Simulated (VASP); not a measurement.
Consider the following.

```xyz
4
Lattice="-1.7168 1.7168 5.8489 1.7168 -1.7168 5.8489 1.7168 1.7168 -5.8489" Properties=species:S:1:pos:R:3 pbc="T T T"
Nb     0.0051     0.0368     8.7620
Nb     1.7145    -0.0161     5.8637
As    -0.0301     0.0077     1.9241
As     0.0273     1.6884     4.9041
```

Calculation: PBE GGA, VASP's PBE PAW potentials (set 64) (plane waves; VASP 6.6.1). Run with 300 eV cut-off, 10×10×10 Γ-centred mesh, Fermi-Dirac smearing of 0.14 eV, potentials Nb_sv As.

The ions are relaxed. What does this cell relax into?

```xyz
4
Lattice="-1.7168 1.7168 5.8489 1.7168 -1.7168 5.8489 1.7168 1.7168 -5.8489" Properties=species:S:1:pos:R:3 pbc="T T T"
Nb    -0.0045     0.0093     8.7688
Nb     0.0075     1.7115    -0.0066
As    -0.0079     0.0084     1.9602
As     0.0049     1.7044     4.8826
```
Space group Cc (9), at a tolerance of 0.03 Å.

How much energy does the relaxation gain?

The energy (σ→0) changes by -10.0 meV/atom, in 4 ionic steps.

The structure comes from a computed database's NbAs entry; how it stands against other phases isn't given here. In the starting cell atoms are displaced from their ideal sites. This run relaxes the ions in a fixed cell. The run is one of a series of settings (EDIFFG = -0.1, IBRION = 2, NSW = 50 against the base run), some of them coarse on purpose.
